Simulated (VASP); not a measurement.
# TaW (Fm-3m) in VASP: single point with PBE

Aim: the single point of TaW with PBE.

Program: VASP 6.6.1. These are calculated values, not measurements. Logs are shortened: lines on timing, memory, paths and dates and some standing lists are left out, and cuts for length are marked.

**1. The cell of the first run**

Symmetry: Fm-3m, No. 225, cubic system. The conventional cell has a = 5.468 Å, b = 5.468 Å, c = 5.468 Å, α = 90.00°, β = 90.00°, γ = 90.00°. Within 3.6 Å of Ta (site symmetry m-3m) lie 6 W at 2.73 Å. Within 3.6 Å of W (site symmetry m-3m) lie 6 Ta at 2.73 Å.

The cell was generated, and may not be a known phase.

**2. Single point, PBE**

INCAR reads:

```
SYSTEM = TaW
ALGO     = Normal         ! electronic algorithm
EDIFF    = 1E-6           ! SCF threshold, eV
ENCUT    = 500            ! plane-wave cutoff, eV
GGA      = PE             ! functional
GGA_COMPAT= .FALSE.      
ISIF     = 2              ! what is computed and relaxed
ISMEAR   = 0              ! smearing method
LASPH    = .TRUE.         ! aspherical terms in the spheres
LCHARG   = .TRUE.         ! write CHGCAR
LELF     = .TRUE.         ! ELF
LREAL    = .FALSE.        ! projectors in reciprocal space
LVHAR    = .TRUE.       
LWAVE    = .FALSE.        ! write WAVECAR
NBANDS   = 20             ! bands
NELM     = 120            ! most SCF steps
PREC     = Accurate       ! precision mode
SIGMA    = 0.1            ! smearing width, eV
```

KPOINTS reads:

```
k-points
0
G
  6 6 6
  0 0 0
```

POSCAR reads:

```
TaW
1.0
    0.0000000000      2.7339783900      2.7339783900
    2.7339783900      0.0000000000      2.7339783900
    2.7339783900      2.7339783900      0.0000000000
Ta W
1 1
Direct
    0.5000000000      0.5000000000      0.5000000000
    0.0000000000      0.0000000000      0.0000000000
```

Potentials or basis: VASP PAW PBE potentials, release 64 (Ta_pv, W_sv).

Started as:

```console
> cat potpaw_PBE.64/Ta_pv/POTCAR potpaw_PBE.64/W_sv/POTCAR > POTCAR
> mpirun -np 1 vasp_std > vasp.out
```

OUTCAR:

```text
SYSTEM = TaW
   EDIFF = 1E-6
   ENCUT = 500
   GGA = PE
   ISIF = 2
   ISMEAR = 0
   LASPH = .TRUE.
   LREAL = .FALSE.
   NELM = 120
   PREC = Accurate

 ion  position               nearest neighbor table
   1  0.500  0.500  0.500-   2 2.73   2 2.73   2 2.73   2 2.73   2 2.73   2 2.73
   2  0.000  0.000  0.000-   1 2.73   1 2.73   1 2.73   1 2.73   1 2.73   1 2.73

  LATTYP: Found a face centered cubic cell.
 ALAT       =     5.4679567800

  Lattice vectors:

 A1 = (   0.0000000000,   2.7339783900,   2.7339783900)
 A2 = (   2.7339783900,   0.0000000000,   2.7339783900)
 A3 = (   2.7339783900,   2.7339783900,   0.0000000000)

Analysis of symmetry for initial positions (statically):
=====================================================================
 Subroutine PRICEL returns:
 Original cell was already a primitive cell.

 Routine SETGRP: Setting up the symmetry group for a
 face centered cubic supercell.

 Subroutine GETGRP returns: Found 48 space group operations
 (whereof 48 operations were pure point group operations)
 out of a pool of 48 trial point group operations.

The static configuration has the point symmetry O_h .

Analysis of symmetry for dynamics (positions and initial velocities):
=====================================================================
 Subroutine PRICEL returns:
 Original cell was already a primitive cell.

 Routine SETGRP: Setting up the symmetry group for a
 face centered cubic supercell.

 Subroutine GETGRP returns: Found 48 space group operations
 (whereof 48 operations were pure point group operations)
 out of a pool of 48 trial point group operations.

The dynamic configuration has the point symmetry O_h .

 Subroutine INISYM returns: Found 48 space group operations
 (whereof 48 operations are pure point group operations),
 and found     1 'primitive' translations

----------------------------------------------------------------------------------------

                                     Primitive cell

  volume of cell :      40.8710

  direct lattice vectors                    reciprocal lattice vectors
     0.000000000  2.733978390  2.733978390    -0.182883669  0.182883669  0.182883669
     2.733978390  0.000000000  2.733978390     0.182883669 -0.182883669  0.182883669
     2.733978390  2.733978390  0.000000000     0.182883669  0.182883669 -0.182883669

  length of vectors
     3.866429318  3.866429318  3.866429318     0.316763807  0.316763807  0.316763807

  position of ions in fractional coordinates (direct lattice)
     0.500000000  0.500000000  0.500000000
     0.000000000  0.000000000  0.000000000

  ion indices of the primitive-cell ions
   primitive index   ion index
                 1           1
                 2           2

----------------------------------------------------------------------------------------

 KPOINTS: k-points

Automatic generation of k-mesh.
 Grid dimensions read from file:
 generate k-points for:    6    6    6

 Generating k-lattice:

  Cartesian coordinates                     Fractional coordinates (reciprocal lattice)
    -0.030480612  0.030480612  0.030480612     0.166666667  0.000000000  0.000000000
     0.030480612 -0.030480612  0.030480612     0.000000000  0.166666667  0.000000000
     0.030480612  0.030480612 -0.030480612     0.000000000  0.000000000  0.166666667

  Length of vectors
     0.052793968  0.052793968  0.052793968

  Shift w.r.t. Gamma in fractional coordinates (k-lattice)
     0.000000000  0.000000000  0.000000000

 Subroutine IBZKPT returns following result:
 ===========================================

 Found     16 irreducible k-points:

 Following reciprocal coordinates:
            Coordinates               Weight
  0.000000  0.000000  0.000000      1.000000
  0.166667  0.000000  0.000000      8.000000
  0.333333  0.000000  0.000000      8.000000
  0.500000  0.000000  0.000000      4.000000
  0.166667  0.166667  0.000000      6.000000
  0.333333  0.166667  0.000000     24.000000
[... 8 lines left out ...]
 -0.333333  0.333333  0.166667     24.000000
 -0.333333  0.500000  0.166667     12.000000
   k-points           NKPTS =     16   k-points in BZ     NKDIM =     16   number of bands    NBANDS=     20
   number of dos      NEDOS =    301   number of ions     NIONS =      2
   total plane-waves  NPLWV =  21952
   dimension x,y,z NGX =    28 NGY =   28 NGZ =   28
   dimension x,y,z NGXF=    56 NGYF=   56 NGZF=   56
   ions per type =               1   1
   NGX,Y,Z   is equivalent  to a cutoff of  12.04, 12.04, 12.04 a.u.
   NGXF,Y,Z  is equivalent  to a cutoff of  24.08, 24.08, 24.08 a.u.
 SYSTEM =  TaW
   PREC   = accura    normal or accurate (medium, high low for compatibility)
   ISTART =      0    job   : 0-new  1-cont  2-samecut
   ICHARG =      2    charge: 1-file 2-atom 10-const
   ISPIN  =      1    spin polarized calculation?
   LNONCOLLINEAR =      F non collinear calculations
   LSORBIT =      F    spin-orbit coupling
   LASPH  =      T    aspherical Exc in radial PAW
   ENCUT  =  500.0 eV  36.75 Ry    6.06 a.u.   7.05  7.05  7.05*2*pi/ulx,y,z
   NELM   =    120;   NELMIN=  2; NELMDL= -5     # of ELM steps
   EDIFF  = 0.1E-05   stopping-criterion for ELM
   LREAL  =      F    real-space projection
   EDIFFG = 0.1E-04   stopping-criterion for IOM
   NSW    =      0    number of steps for IOM
   IBRION =     -1    ionic relax: 0-MD 1-quasi-New 2-CG
   NFREE  =      0    steps in history (QN), initial steepest desc. (CG)
   ISIF   =      2    stress and relaxation
   ISYM   =      2    0-nonsym 1-usesym 2-fastsym
   POTIM  = 0.5000    time-step for ionic-motion
   TEBEG  =    0.0;   TEEND  =   0.0 temperature during run
   PSTRESS=    0.0 pullay stress
   NELECT =      25.0000    total number of electrons
   NUPDOWN=      -1.0000    fix difference up-down
   EMIN   =  10.00;   EMAX   =-10.00  energy-range for DOS
   EFERMI =   0.00;   METHOD = LEGACY
   ISMEAR =     0;   SIGMA  =   0.10  broadening in eV -4-tet -1-fermi 0-gaus
   EFERMI_NEDOS =   21; number of points for ismear=-14 and -15
   IALGO  =     38    algorithm
   IMIX   =      4    mixing-type and parameters
     AMIX     =   0.40;   BMIX     =  1.00
     AMIX_MAG =   1.60;   BMIX_MAG =  1.00
  volume/ion in A,a.u.               =      20.44       137.91
  Fermi-wavevector in a.u.,A,eV,Ry     =   1.389685  2.626124 26.275910  1.931225
  Thomas-Fermi vector in A             =   2.513692
   LORBIT       =      0    0 simple, 1 ext, 2 COOP (PROOUT), +10 PAW based schemes
   GGA     = PE    functional components
   LHFCALC =     F    Hartree Fock is set to
   AEXX    =    0.0000 exact exchange contribution
   IVDW    =     0    specifies the selected vdW correction
   LEPSILON=     F    determine dielectric tensor
   LRPA    =     F    only Hartree local field effects (RPA)
 non-spin polarized calculation
 Gauss-broadening in eV      SIGMA  =   0.10
  energy-cutoff  :      500.00
  volume of cell :       40.87
 maximum number of plane-waves:      1056
   NGX = 15   NGY = 15   NGZ = 15

 number of electron      25.0000001 magnetization

 Free energy of the ion-electron system (eV)
  ---------------------------------------------------
  ext. energy  EPLUGINS =         0.00000000
  ---------------------------------------------------
  free energy    TOTEN  =       -22.33697008 eV

  energy without entropy =      -22.33064433  energy(sigma->0) =      -22.33380721

 E-fermi :   6.2016     XC(G=0): -11.9875

 val. band max:        6.1694441657   @ k =   0.5000   0.0000   0.0000
 cond. band min:       6.2962548746   @ k =   0.3333   0.3333   0.0000
 fundamental gap:      0.1268107089
 Fermi energy:         6.2015639917

 k-point     1 :       0.0000    0.0000    0.0000
  band No.  band energies     occupation
      1     -67.3906      2.00000
      2     -31.6363      2.00000
      3     -31.6363      2.00000
      4     -31.6363      2.00000
      5     -27.9314      2.00000
      6     -27.9314      2.00000
[... 12 lines left out ...]
     19      14.0386      0.00000
     20      17.0610      0.00000

 k-point     2 :       0.1667    0.0000    0.0000
  band No.  band energies     occupation
      1     -67.3905      2.00000
      2     -31.6384      2.00000
      3     -31.6308      2.00000
      4     -31.6308      2.00000
      5     -27.9612      2.00000
      6     -27.9485      2.00000
[... 12 lines left out ...]
     19      14.4687      0.00000
     20      14.9474      0.00000

 k-point     3 :       0.3333    0.0000    0.0000
  band No.  band energies     occupation
      1     -67.3902      2.00000
      2     -31.6425      2.00000
      3     -31.6196      2.00000
      4     -31.6196      2.00000
      5     -28.0202      2.00000
      6     -27.9829      2.00000
[... 12 lines left out ...]
     19      10.6714      0.00000
     20      17.4718      0.00000

 k-point     4 :       0.5000    0.0000    0.0000
  band No.  band energies     occupation
      1     -67.3901      2.00000
      2     -31.6446      2.00000
      3     -31.6139      2.00000
      4     -31.6139      2.00000
      5     -28.0493      2.00000
      6     -28.0001      2.00000
[... 12 lines left out ...]
     19       8.8164      0.00000
     20      19.0651      0.00000

 k-point     5 :       0.1667    0.1667    0.0000
  band No.  band energies     occupation
      1     -67.3904      2.00000
      2     -31.6458      2.00000
      3     -31.6458      2.00000
      4     -31.6189      2.00000
      5     -27.9951      2.00000
      6     -27.9311      2.00000
[... 12 lines left out ...]
     19      15.2174      0.00000
     20      16.0375      0.00000

 k-point     6 :       0.3333    0.1667    0.0000
  band No.  band energies     occupation
      1     -67.3901      2.00000
      2     -31.6524      2.00000
      3     -31.6452      2.00000
      4     -31.6255      2.00000
      5     -28.0174      2.00000
      6     -27.9537      2.00000
[... 12 lines left out ...]
     19      12.8625      0.00000
     20      16.6237      0.00000

 k-point     7 :       0.5000    0.1667    0.0000
  band No.  band energies     occupation
      1     -67.3899      2.00000
      2     -31.6588      2.00000
      3     -31.6367      2.00000
      4     -31.6296      2.00000
      5     -28.0180      2.00000
      6     -27.9816      2.00000
[... 12 lines left out ...]
     19       9.8383      0.00000
     20      16.9871      0.00000
[... 93 lines left out ...]
 k-point    12 :      -0.3333    0.3333    0.0000
  band No.  band energies     occupation
      1     -67.3897      2.00000
      2     -31.7018      2.00000
      3     -31.6505      2.00000
      4     -31.6350      2.00000
      5     -28.0043      2.00000
      6     -27.9800      2.00000
[... 12 lines left out ...]
     19      11.1473      0.00000
     20      15.4222      0.00000

 k-point    13 :       0.5000    0.5000    0.0000
  band No.  band energies     occupation
      1     -67.3895      2.00000
      2     -31.7277      2.00000
      3     -31.6757      2.00000
      4     -31.6757      2.00000
      5     -27.9269      2.00000
      6     -27.9269      2.00000
[... 12 lines left out ...]
     19      11.7244      0.00000
     20      13.8016      0.00000

 k-point    14 :       0.5000    0.3333    0.1667
  band No.  band energies     occupation
      1     -67.3899      2.00000
      2     -31.6773      2.00000
      3     -31.6596      2.00000
      4     -31.6291      2.00000
      5     -28.0047      2.00000
      6     -27.9803      2.00000
[... 12 lines left out ...]
     19      12.7786      0.00000
     20      15.3888      0.00000

 k-point    15 :      -0.3333    0.3333    0.1667
  band No.  band energies     occupation
      1     -67.3897      2.00000
      2     -31.6856      2.00000
      3     -31.6799      2.00000
      4     -31.6218      2.00000
      5     -28.0161      2.00000
      6     -27.9510      2.00000
[... 12 lines left out ...]
     19      10.3053      0.00000
     20      15.6090      0.00000

 k-point    16 :      -0.3333    0.5000    0.1667
  band No.  band energies     occupation
      1     -67.3895      2.00000
      2     -31.7144      2.00000
      3     -31.6883      2.00000
      4     -31.6357      2.00000
      5     -27.9914      2.00000
      6     -27.9273      2.00000
[... 12 lines left out ...]
     19      10.8978      0.00000
     20      14.8001      0.00000

------------------------ aborting loop because EDIFF is reached ----------------------------------------

  FORCE on cell =-STRESS in cart. coord.  units (eV):
  Direction    XX          YY          ZZ          XY          YZ          ZX
  --------------------------------------------------------------------------------------
  -------------------------------------------------------------------------------------
  Total       -1.9426839     -1.9426839     -1.9426839     -0.0000000      0.0000000     -0.0000000
  in kB      -76.1548383    -76.1548383    -76.1548383     -0.0000000      0.0000000     -0.0000000
  external PRESSURE =     -76.1548383 kB  Pullay stress =       0.0000000 kB

 VOLUME and BASIS-vectors are now :
 -----------------------------------------------------------------------------
  energy-cutoff  :      500.00
  volume of cell :       40.87
      direct lattice vectors                 reciprocal lattice vectors
     0.000000000  2.733978390  2.733978390    -0.182883669  0.182883669  0.182883669
     2.733978390  0.000000000  2.733978390     0.182883669 -0.182883669  0.182883669
     2.733978390  2.733978390  0.000000000     0.182883669  0.182883669 -0.182883669

 POSITION                                       TOTAL-FORCE (eV/Angst)
 -----------------------------------------------------------------------------------
      2.73398      2.73398      2.73398         0.000000     -0.000000      0.000000
      0.00000      0.00000      0.00000        -0.000000      0.000000     -0.000000
 -----------------------------------------------------------------------------------
    total drift:                                0.000000      0.000000      0.000000

  FREE ENERGIE OF THE ION-ELECTRON SYSTEM (eV)
  ---------------------------------------------------
  free  energy   TOTEN  =       -22.3369700834 eV

  energy  without entropy=      -22.3306443326  energy(sigma->0) =      -22.33380721
```

Run time: 24 s. Hardware: 1 thread of Intel Xeon 8481C, shared host; peak memory 0.16 GiB.

What came out:

- Free energy: -22.3370 eV
- Pressure: -7.6 GPa
- Band gap on the k mesh: zero (an odd number of electrons rules out a gap without spin polarisation)

Levels at points of the mesh, in eV from the Fermi level:
| k point | band 10 | band 11 | band 12 | band 13 | band 14 | band 15 | band 16 | band 17 |
| --- | --- | --- | --- | --- | --- | --- | --- | --- |
| (0.00, 0.00, 0.00) | -3.14 | -2.75 | -2.75 | -2.75 | 5.19 | 5.19 | 5.19 | 7.63 |
| (0.50, 0.00, 0.00) | -0.60 | -0.60 | -0.03 | -0.03 | 1.04 | 1.04 | 1.67 | 2.05 |
| (0.50, 0.50, 0.00) | -2.25 | -2.00 | -0.30 | 1.41 | 1.41 | 2.75 | 2.75 | 4.74 |

Caveat: the cell stands under tension; spin-orbit coupling is left out, which moves the levels of the heavy elements.

The gap in the log of VASP goes by the Fermi energy; the results here count the filled bands.